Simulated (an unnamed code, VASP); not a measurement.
# MoSeS (1T MoSSe monolayer) in two plane-wave programs

Wanted: the spread between two codes on one cell, functional and k mesh. Of the first pair: The structure shown is the start of the unnamed-code relaxation below; VASP solves that cell, so the two are compared at the walk's first step.

Program: the unnamed code. Level of theory: plane waves, with VASP 6.6.1 beside it; PBE. Results are calculated unless marked as measured.

### Step 1. Set-up

The cell holds 3 atoms: 1 Mo, 1 S and 1 Se. Its edges and angles: a = 3.656 Å, b = 3.656 Å, c = 16.070 Å, α = 90.0°, β = 90.0°, γ = 120.0°. As first built, before any earlier steps moved the atoms or strained the cell (in the runner's words): own sheet built from covalent radii; start for a relaxation. Vacuum lies along c.

### Step 2. The unnamed code: relaxation, PBE

The unnamed code runs on its default PAW (the set named soft_2) files.

The two programs are compared at the cell with which this relaxation starts, whose forces are those of its first step.

File input.yaml:

```yaml
crystal:
  lattice:
    - [3.65638, 0.0, 0.0]
    - [-1.82819, 3.166518, 0.0]
    - [0.0, 0.0, 16.07]
  atoms:
    - { symbol: Mo, position: [0.0, 0.0, 0.50519] }
    - { symbol: S, position: [0.33333333, 0.66666667, 0.59288672] }
    - { symbol: Se, position: [0.66666667, 0.33333333, 0.40192328] }
kpoints:
  mp_grid: { grid: [5, 5, 1] }
scf:
  occupations: { method: fermi_dirac, width: 0.05 }
  max_iter: 100
hamiltonian:
  xc: pbe
relax:
  adjacent_minimum: "off"
  f_tol: 0.05
  max_steps: 40
  cell: { fix: [c, alpha, beta] }
```

Launch:

```console
> dft run input.yaml --threads 4 --pin off --max-ram 10240MiB --backend cpu --events-out ev --progress --plain --runs-dir out
```

Numbers of over 12 decimals in the logs are rounded to 6 here.

The program printed:

```text
Engine: dft, x86_64-unknown-linux-gnu
Pseudopotentials: kind: paw
Pseudopotential: Mo, paw, valence charge 14, recommended cutoff 420 eV (normal), Mo.paw
Pseudopotential: S, paw, valence charge 6, recommended cutoff 420 eV (normal), S.paw
Pseudopotential: Se, paw, valence charge 16, recommended cutoff 420 eV (normal), Se.paw
Functional definition: PBE
  parameter kappa = 0.804
  parameter beta = 0.066725
  exchange = pbe_x(kappa = kappa, mu = beta*pi^2/3)
  correlation = pbe_c(beta = beta)
Crystal: 3 atoms, lattice volume = 186.058 Å³
Basis set: ecut = 420 eV, 3593 PW (Γ), exchange–correlation on 50×50×216 points (8 copies of the dense FFT grid, shifted against one another)
Bands: 22, of which v1, the nominal top of the filled ones, is band 18 counted from 1 (17 counted from 0)
Symmetry: 6 space group operations
Space group: P3m1 (ITA 156), of the structure as read, at distance tolerance 5.7e-5 Å
k-points: 5 of 25 (time reversal used)
Non-local potential: Mo, projectors of the file, l = 0: 3, l = 1: 2, l = 2: 2, l = 3: 1
Non-local potential: S, projectors of the file, l = 0: 2, l = 1: 2, l = 2: 2
Non-local potential: Se, projectors of the file, l = 0: 2, l = 1: 2, l = 2: 3, l = 3: 1
PAW form: soft (Blöchl's): semilocal exchange-correlation on the pseudo side does not see the compensation charge
PAW one-centre angular grid: Mo, 590 points (default); XC on 64 Gauss nodes
PAW one-centre angular grid: S, 110 points (default); XC on 64 Gauss nodes
PAW one-centre angular grid: Se, 590 points (default); XC on 64 Gauss nodes
Initial density: superposition of atomic densities (neutral atoms: chi_scale 0, normalization atom), corrected by the library's trained network
Initial wavefunctions: pseudopotential atomic-orbital guess
Functional: x = pbe(κ = 0.804, μ = 0.219515), c = pbe(β = 0.066725)
SCF iter   1: F=—  HF=-11328.025438 eV  |F-HF|=—  |Δ(HF+E_count)|=         —  Δρ=5.36e-3  dr2=3.95e-2  ethr=1.77e-3  ⟨swp⟩=7.6  Hψ=574  notcnv=0
preconditioner: auto → LDOS  [insulator: Δε(μ)=0.275 eV  Ē_g=6.534 eV  σ=0.050 eV  W_gap=0.83  n_scr=28 (ndim 8)  ℏωp=11.5 eV  f_vac=0.608  D(μ)=1.45/eV (n_scr^D=6)  ε∞_Penn≈4.1  β→1.0]
SCF iter   2: F=—  HF=-11328.022589 eV  |F-HF|=—  |Δ(HF+E_count)|=   2.85e-3  Δρ=2.24e-3  dr2=1.11e-2  ethr=1.10e-4  ⟨swp⟩=2.0  Hψ=220  notcnv=0
SCF iter   3: F=—  HF=-11328.020768 eV  |F-HF|=—  |Δ(HF+E_count)|=   1.82e-3  Δρ=3.88e-4  dr2=6.15e-4  ethr=3.09e-5  ⟨swp⟩=2.2  Hψ=155  notcnv=0
SCF iter   4: F=—  HF=-11328.020734 eV  |F-HF|=—  |Δ(HF+E_count)|=   3.44e-5  Δρ=1.28e-4  dr2=3.17e-5  ethr=1.71e-6  ⟨swp⟩=2.2  Hψ=147  notcnv=0
SCF iter   5: F=—  HF=-11328.020833 eV  |F-HF|=—  |Δ(HF+E_count)|=   9.90e-5  Δρ=2.15e-5  dr2=1.41e-6  ethr=8.81e-8  ⟨swp⟩=2.4  Hψ=165  notcnv=0
SCF iter   6: F=—  HF=-11328.020833 eV  |F-HF|=—  |Δ(HF+E_count)|=   4.92e-7  Δρ=8.60e-6  dr2=1.56e-7  ethr=3.92e-9  ⟨swp⟩=2.4  Hψ=164  notcnv=0
SCF iter   7: F=-11328.020833 eV  HF=-11328.020833 eV  |F-HF|=2.45e-8  |Δ(HF+E_count)|=   1.93e-7  Δρ=1.76e-6  dr2=6.36e-9  ethr=2.78e-10  ⟨swp⟩=5.0  Hψ=402  notcnv=0
SCF 1 converged in 7 iterations: F = -11328.020833 eV  dr2 = 6.36e-9
  greatest PAW one-centre occupation: 1.000 electrons in one spin orbital (limit 2), on the Se atom at site 2 (counted from 0), in its partial waves of l = 2
relax step   1: F+E_penalty+E_count = -11328.02083348 eV  Δ(F+E_penalty+E_count) = +0.000e0 eV  max|allowed force component| = 1.139e0 eV/Å  Δτ_max = 0.0000 Å  P = -4.838 GPa  Ω = 186.058 Å³  fix = [c, alpha, beta]  reactions: c -2.852 GPa  (7 SCF iters, dr2 threshold 1.00e-7 eV, accepted)
[...]
relax step   5: F+E_penalty+E_count = -11328.77743404 eV  Δ(F+E_penalty+E_count) = -4.294e-2 eV  max|allowed force component| = 4.885e-2 eV/Å  Δτ_max = 0.0503 Å  P = -0.096 GPa  Ω = 145.892 Å³  energy of the carried Pulay correction = +1.432e-3 eV  fix = [c, alpha, beta]  reactions: c +0.150 GPa  (11 SCF iters, accepted)
[...]
relax step   6: F+E_penalty+E_count = -11328.77877337 eV  Δ(F+E_penalty+E_count) = -1.339e-3 eV  max|allowed force component| = 2.448e-2 eV/Å  Δτ_max = 0.0110 Å  P = -0.044 GPa  Ω = 144.617 Å³  energy of the carried Pulay correction = +1.483e-3 eV  fix = [c, alpha, beta]  reactions: c -0.063 GPa  (7 SCF iters, dr2 threshold 1.19e-7 eV, accepted)
[...]
relax step   7: F+E_penalty+E_count = -11328.77741139 eV  Δ(F+E_penalty+E_count) = +1.362e-3 eV  max|allowed force component| = 2.401e-2 eV/Å  Δτ_max = 0.0000 Å  P = -0.044 GPa  Ω = 144.617 Å³  fix = [c, alpha, beta]  reactions: c -0.061 GPa  stress off target by 3.51e-2 GPa on what of the cell is left free  SCF on the basis re-selected at this cell (its energy is not comparable with the rows above)  (8 SCF iters)
basis re-selected at this cell: Δ(F+E_penalty+E_count) = +1.362e-3 eV, ΔP = -0.000 GPa vs the last step (what re-selecting the basis moved, of the pressure what is left beyond the Pulay correction that the steps carried, after the strain that the cell walked since its last selection, with what the two solves' SCF thresholds leave and, on support functions, any second-order correction that the steps lacked; it is no measure of the basis error at this ecutwfc). The dense FFT grid was sized anew with the basis: this SCF ran on 24×24×108 points, the steps before it on 25×25×108, so part of this shift can come from that change (see relax.cell in the input reference). [rest of the remark cut]
SCF converged after 8 iterations
Free energy (F): -11328.777411 eV
Harris-Foulkes:  -11328.777411 eV  (|F-HF|=5.46e-12)
Internal energy: -11328.776101 eV  (E = F + TS)
E sigma→0 (E₀):  -11328.776756 eV
Entropy (-TS):   -0.001311 eV (-0.437 meV/atom)
Fermi energy:    1.653855 eV
--- Per-component energies (eV) ---
  E_band       = -857.584838
  E_kinetic    = 666.015732
  E_local      = -21128.826736  (includes V_loc(G=0)·N_el)
  E_nonlocal   = -423.807522
  E_hartree    = 10186.967042
  E_xc         = -384.618491
  E_vxc        = -414.403503  (∫ρ·V_xc dr)
  E_paw        = -5713.154372  (= ΣΔE_a)
  E_vpaw       = 69.503532  (= ΣTr[D̂ρ^β])
  E_aug_tail   = -0.000551  (compensation charges beyond the density's cutoff)
  E_ewald      = 5468.648797
  E_smearing   = -0.001311  (= −TS)
  E_closure    = 0.000000  (closes the sum)
  Σ components = -11328.777411   (vs F -11328.777411, Δ=0.00e0)
--- Forces (eV/Å), atoms counted from 1 ---
  atom   1  Mo     0.00000000    -0.00000000     0.01434334
  atom   2  S     -0.00000000     0.00000000    -0.02400691
  atom   3  Se     0.00000000     0.00000000     0.00966590
  max |Σ_I F_I| component: 2.34e-6 eV/Å
--- Stress (GPa, compression-positive) ---
       -0.035056       0.000000      -0.000000
        0.000000      -0.035056       0.000000
       -0.000000       0.000000      -0.060779
  P = ⅓ Tr σ = -0.0436 GPa (-0.436 kbar)
--- Relaxed structure (6 steps of the walk, 5 accepted, 1 SCFs on fresh bases) ---
  F+E_penalty+E_count = -11328.77741139 eV   max|allowed force component| = 2.401e-2 eV/Å   (the final SCF, on the basis selected at the relaxed cell)
  cell:  # Å, volume = 144.6167 Å³
    - [3.223562, 0, 0]
    - [-1.611781, 2.791686, 0]
    - [0, 0, 16.07]
  atoms:
    - { symbol: Mo, position: [0, 0, 0.505555] }
    - { symbol: S, position: [0.333333, 0.666667, 0.600623] }
    - { symbol: Se, position: [0.666667, 0.333333, 0.393822] }
```

Elapsed: 4.2 s, on 4 threads of Intel Xeon Platinum 8488C (Sapphire Rapids), shared host; peak memory 0.53 GiB.

### Step 3. VASP: single point, PBE, start cell, pair 1

The same cell, functional, mesh and smearing now go to VASP, with its own data sets.

Lines of VASP's logs that name or quote its potential files are left out.

File INCAR:

```
SYSTEM = MoSeS
PREC = Accurate
ENCUT = 400
EDIFF = 1E-06
NELM = 120
ISMEAR = -1
SIGMA = 0.05
LREAL = .FALSE.
ALGO = Normal
GGA = PE
NBANDS = 19
LASPH = .TRUE.
LORBIT = 11
LWAVE = .FALSE.
LCHARG = .FALSE.
ISIF = 2
GGA_COMPAT = .FALSE.
EFERMI = MIDGAP
```

File POSCAR:

```
MoSeS
1.0
    3.6563800000      0.0000000000      0.0000000000
   -1.8281900000      3.1665180000      0.0000000000
    0.0000000000      0.0000000000     16.0700000000
Mo S Se
1 1 1
Direct
    0.0000000000      0.0000000000      0.5051899813
    0.3333333333      0.6666666667      0.5928867455
    0.6666666667      0.3333333333      0.4019232732
```

File KPOINTS:

```
Automatic mesh
0
Gamma
5 5 1
0 0 0
```

PAW data sets: Mo_sv, S and Se (PBE family, release 64).

Launch:

```console
> mpirun -np 1 vasp_std
```

The program printed:

```text
[banner, memory and clock lines left out]
running    1 mpi-ranks, on    1 nodes
 distrk:  each k-point on    1 cores,    1 groups
 distr:  one band on    1 cores,    1 groups

 POSCAR found type information on POSCAR MoS Se
 POSCAR found :  3 types and       3 ions
 LDA part: xc-table for (Slater+PW92), standard interpolation
 POSCAR, INCAR and KPOINTS ok, starting setup
 FFT: planning ... GRIDC
 FFT: planning ... GRID_SOFT
 FFT: planning ... GRID
 WAVECAR not read
 entering main loop
       N       E                     dE             d eps       ncg     rms          rms(c)
DAV:   1     0.118544677190E+03    0.11854E+03   -0.12195E+04   254   0.888E+02
DAV:   2    -0.118855545625E+02   -0.13043E+03   -0.12719E+03   257   0.207E+02
DAV:   3    -0.212214936795E+02   -0.93359E+01   -0.92532E+01   249   0.485E+01
DAV:   4    -0.213859514547E+02   -0.16446E+00   -0.16362E+00   246   0.646E+00
DAV:   5    -0.213891158727E+02   -0.31644E-02   -0.31605E-02   238   0.904E-01    0.138E+01
DAV:   6    -0.204810541606E+02    0.90806E+00   -0.25015E+01   196   0.233E+01    0.874E+00
DAV:   7    -0.197019687785E+02    0.77909E+00   -0.14512E+01   202   0.170E+01    0.433E+00
DAV:   8    -0.194289908828E+02    0.27298E+00   -0.14664E+00   205   0.606E+00    0.130E+00
DAV:   9    -0.194309305785E+02   -0.19397E-02   -0.10952E-01   241   0.170E+00    0.700E-01
DAV:  10    -0.194235253144E+02    0.74053E-02   -0.69384E-02   211   0.128E+00    0.219E-01
DAV:  11    -0.194224335691E+02    0.10917E-02   -0.39092E-03   211   0.340E-01    0.548E-02
DAV:  12    -0.194223126739E+02    0.12090E-03   -0.51009E-04   227   0.121E-01    0.411E-02
DAV:  13    -0.194222400286E+02    0.72645E-04   -0.86429E-05   243   0.376E-02    0.189E-02
DAV:  14    -0.194222565335E+02   -0.16505E-04   -0.89376E-05   209   0.351E-02    0.110E-02
DAV:  15    -0.194222995514E+02   -0.43018E-04   -0.13601E-05   224   0.143E-02    0.860E-03
DAV:  16    -0.194223444526E+02   -0.44901E-04   -0.98516E-06   229   0.132E-02    0.464E-03
DAV:  17    -0.194223893250E+02   -0.44872E-04   -0.21785E-06   205   0.549E-03    0.288E-03
DAV:  18    -0.194224358553E+02   -0.46530E-04   -0.29523E-06   213   0.772E-03    0.282E-03
DAV:  19    -0.194224557510E+02   -0.19896E-04   -0.85125E-07   154   0.362E-03    0.982E-04
DAV:  20    -0.194224599482E+02   -0.41972E-05   -0.16850E-07   160   0.138E-03    0.464E-04
DAV:  21    -0.194224617880E+02   -0.18398E-05   -0.10068E-07   136   0.128E-03    0.296E-04
DAV:  22    -0.194224620967E+02   -0.30868E-06   -0.18484E-08   128   0.519E-04
   1 F= -.19422462E+02 E0= -.19416093E+02  d E =-.127379E-01
```

Hardware: 1 MPI rank of Intel Xeon 6975P-C (Granite Rapids), shared host.

OUTCAR, selected parts (step 3):

```text
ion  position               nearest neighbor table
   1  0.000  0.000  0.505-   2 2.54   2 2.54   2 2.54   3 2.69   3 2.69   3 2.69
   2  0.333  0.667  0.593-   1 2.54   1 2.54   1 2.54
   3  0.667  0.333  0.402-   1 2.69   1 2.69   1 2.69

  LATTYP: Found a hexagonal cell.
 ALAT       =     3.6563800000
 C/A-ratio  =     4.3950574065

 Subroutine GETGRP returns: Found  6 space group operations
 (whereof  6 operations were pure point group operations)

The static configuration has the point symmetry C_3v.

 Found      5 irreducible k-points:

   k-points           NKPTS =      5   k-points in BZ     NKDIM =      5   number of bands    NBANDS=     19

   dimension x,y,z NGX =    24 NGY =   24 NGZ =  108
   dimension x,y,z NGXF=    48 NGYF=   48 NGZF=  216

   ENCUT  =  400.0 eV  29.40 Ry    5.42 a.u.   5.96  5.96 26.21*2*pi/ulx,y,z

   NELECT =      26.0000    total number of electrons

 k-points in reciprocal lattice and weights: Automatic mesh
   0.00000000  0.00000000  0.00000000       0.040
   0.20000000 -0.00000000  0.00000000       0.240
   0.40000000 -0.00000000  0.00000000       0.240
   0.20000000  0.20000000  0.00000000       0.240
   0.40000000  0.20000000  0.00000000       0.240

 average (electrostatic) potential at core
       1 -84.1133       2 -93.2131       3 -59.9062

 E-fermi :  -1.5721

 k-point     1 :       0.0000    0.0000    0.0000
  band No.  band energies     occupation
    ...
     10      -3.2951      2.00000
     11      -2.2494      2.00000
     12      -2.2494      2.00000
     13      -1.9507      1.99897
     14      -1.9507      1.99897
     15      -1.3722      0.03606
     16       1.3751      0.00000
     17       1.3751      0.00000
     18       2.7252      0.00000
     19       3.6319      0.00000

 k-point     2 :       0.2000   -0.0000    0.0000
  band No.  band energies     occupation
    ...
      9      -4.9751      2.00000
     10      -4.2137      2.00000
     11      -3.1275      2.00000
     12      -2.9152      2.00000
     13      -2.0731      1.99991
     14      -1.1410      0.00036
     15      -0.8338      0.00000
     16       0.5427      0.00000
     17       1.1890      0.00000
     18       3.6306      0.00000
    ...

 k-point     3 :       0.4000   -0.0000    0.0000
  band No.  band energies     occupation
    ...
      9      -4.9501      2.00000
     10      -4.8655      2.00000
     11      -3.6598      2.00000
     12      -3.2069      2.00000
     13      -2.3670      2.00000
     14      -1.1973      0.00111
     15      -0.7428      0.00000
     16       1.3526      0.00000
     17       1.4338      0.00000
     18       3.8887      0.00000
    ...

  Total       -6.8579900     -6.8579902     -3.3867269     -0.0000000     -0.0000000      0.0000000
  in kB      -59.0552168    -59.0552181    -29.1636310     -0.0000000     -0.0000000      0.0000000
  external PRESSURE =     -49.0913553 kB  Pullay stress =       0.0000000 kB

  energy-cutoff  :      400.00
  volume of cell :      186.06
      direct lattice vectors                 reciprocal lattice vectors
     3.656380000  0.000000000  0.000000000     0.273494549  0.157902150  0.000000000
    -1.828190000  3.166518000  0.000000000     0.000000000  0.315804300  0.000000000
     0.000000000  0.000000000 16.070000000     0.000000000  0.000000000  0.062227754

 POSITION                                       TOTAL-FORCE (eV/Angst)
 -----------------------------------------------------------------------------------
      0.00000      0.00000      8.11840         0.000000      0.000000      0.119903
     -0.00000      2.11101      9.52769        -0.000000     -0.000000     -1.132495
      1.82819      1.05551      6.45891         0.000000     -0.000000      1.012592
 -----------------------------------------------------------------------------------
    total drift:                               -0.000000     -0.000000      0.000207

  FREE ENERGIE OF THE ION-ELECTRON SYSTEM (eV)
  ---------------------------------------------------
  free  energy   TOTEN  =       -19.4224620967 eV

  energy  without entropy=      -19.4097241481  energy(sigma->0) =      -19.41609312

 total charge
# of ion       s       p       d       tot
------------------------------------------
    1        2.256   6.131   3.655  12.042
    2        1.355   2.286   0.000   3.640
    3        1.477   2.252   0.038   3.767
--------------------------------------------------
tot          5.088  10.668   3.692  19.449

[... 2 further parts left out ...]
```

### Step 4. Differences

Known differences besides the potentials themselves: the data sets hold 36 valence electrons in the unnamed code (on its default PAW (the set named soft_2) files) and 26 in VASP; the cutoff is 420 eV in the unnamed code and 400 eV in VASP. Total energies have different zeros and are not compared.

Forces (eV/Å; atoms numbered as in POSCAR):

```
atom       unnamed x, y, z          VASP x, y, z
 Mo1   0.000, 0.000, 0.111   0.000, 0.000, 0.120
  S2  0.000, 0.000, -1.139  0.000, 0.000, -1.132
 Se3   0.000, 0.000, 1.029   0.000, 0.000, 1.013
```

The forces differ by 6.5 meV/Å r.m.s., which is 1.3 % of the r.m.s. force of 0.508 eV/Å (both taken over all components). Where the cell holds vacuum, a pressure given here is an average over it and none of the material.

### Step 5. The unnamed code: relaxation, PBE

This run makes the geometry at which the two programs are then compared.

The structure compared here is the end of the unnamed-code relaxation.

This is the run of step 2 again, met here at its other cell.

### Step 6. VASP: single point, PBE, cell relaxed in part, pair 2

The same cell, functional, mesh and smearing now go to VASP, with its own data sets.

Changes to INCAR since step 3:

```diff
@@ -2,3 +2,3 @@
 PREC = Accurate
-ENCUT = 400
+ENCUT = 500
 EDIFF = 1E-06
```

File POSCAR:

```
MoSeS
1.0
    3.2235615253      0.0000000000      0.0000000000
   -1.6117807626      2.7916861715      0.0000000000
    0.0000000000      0.0000000000     16.0700000000
Mo S Se
1 1 1
Direct
    0.0000000000      0.0000000000      0.5055548194
    0.3333333333      0.6666666667      0.6006234828
    0.6666666667      0.3333333333      0.3938216979
```

KPOINTS is that of step 3.

Launch:

```console
> mpirun -np 1 vasp_std
```

The program printed:

```text
[... set-up lines as in an earlier step ...]
 entering main loop
       N       E                     dE             d eps       ncg     rms          rms(c)
DAV:   1     0.149876229998E+03    0.14988E+03   -0.13931E+04   246   0.110E+03
DAV:   2    -0.131335990177E+02   -0.16301E+03   -0.16132E+03   256   0.249E+02
DAV:   3    -0.212805767576E+02   -0.81470E+01   -0.80297E+01   249   0.504E+01
DAV:   4    -0.214313290586E+02   -0.15075E+00   -0.14815E+00   249   0.671E+00
[...]
DAV:  20    -0.201770325976E+02   -0.24883E-05   -0.78472E-08   149   0.121E-03    0.487E-04
DAV:  21    -0.201770337547E+02   -0.11571E-05   -0.54159E-08   127   0.736E-04    0.104E-04
DAV:  22    -0.201770339399E+02   -0.18523E-06   -0.91836E-09   131   0.308E-04
   1 F= -.20177034E+02 E0= -.20176383E+02  d E =-.130113E-02
```

OUTCAR, selected parts (step 6):

```text
  Total       -0.0182630     -0.0182630     -0.0280085     -0.0000000     -0.0000000     -0.0000000
  in kB       -0.2023321     -0.2023321     -0.3103006     -0.0000000     -0.0000000     -0.0000000
  external PRESSURE =      -0.2383216 kB  Pullay stress =       0.0000000 kB

 POSITION                                       TOTAL-FORCE (eV/Angst)
 -----------------------------------------------------------------------------------
      0.00000      0.00000      8.12427         0.000000      0.000000      0.049179
     -0.00000      1.86112      9.65202        -0.000000      0.000000     -0.030361
      1.61178      0.93056      6.32871         0.000000     -0.000000     -0.018818
 -----------------------------------------------------------------------------------
    total drift:                               -0.000000      0.000000      0.000064

  FREE ENERGIE OF THE ION-ELECTRON SYSTEM (eV)
  ---------------------------------------------------
  free  energy   TOTEN  =       -20.1770339399 eV

  energy  without entropy=      -20.1757328135  energy(sigma->0) =      -20.17638338

[... 1 part as in an earlier step ...]

[... 2 further parts left out ...]
[key lines of the parts left out:]
E-fermi :  -0.2254
```

### Step 7. Side by side

What differs besides the data sets and the points named for the pairs above, as far as they apply: the data sets hold 36 valence electrons in the unnamed code (on its default PAW (the set named soft_2) files) and 26 in VASP; the cutoff is 420 eV in the unnamed code and 500 eV in VASP; the unnamed code's pressure holds a Pulay correction, VASP's none. Total energies have different zeros and are not compared.

Both answers:

```
              quantity  unnamed  VASP  difference
        pressure (GPa)   -0.04  -0.02       -0.02
gap on the k mesh (eV)   0.557  0.558      -0.001
```

Forces (eV/Å; atoms numbered as in POSCAR):

```
atom       unnamed x, y, z          VASP x, y, z
 Mo1   0.000, 0.000, 0.014   0.000, 0.000, 0.049
  S2  0.000, 0.000, -0.024  0.000, 0.000, -0.030
 Se3   0.000, 0.000, 0.010  0.000, 0.000, -0.019
```

The forces differ by 15 meV/Å r.m.s., which is 74.8 % of the r.m.s. force of 0.020 eV/Å (both taken over all components). A gap on the mesh is an upper bound, since the band edges may lie between its points. Where the cell holds vacuum, a pressure given here is an average over it and none of the material.

(Part 1 of 2 ends here.)

[Lines on the potential files, build, host, timing and source positions are cut from VASP's logs without a mark.]

[Logs are printed without paths, hosts, clocks, repeated set-up lines and the standing remarks that a program may print on its own settings, such as how far it seeks lower states.]

[Hosts, paths, dates, database ids (printed as entryN), source tags and the programs' standing remarks are cut or masked in the printed files.]

[VASP runs that did not converge can be left out without a line of their own.]
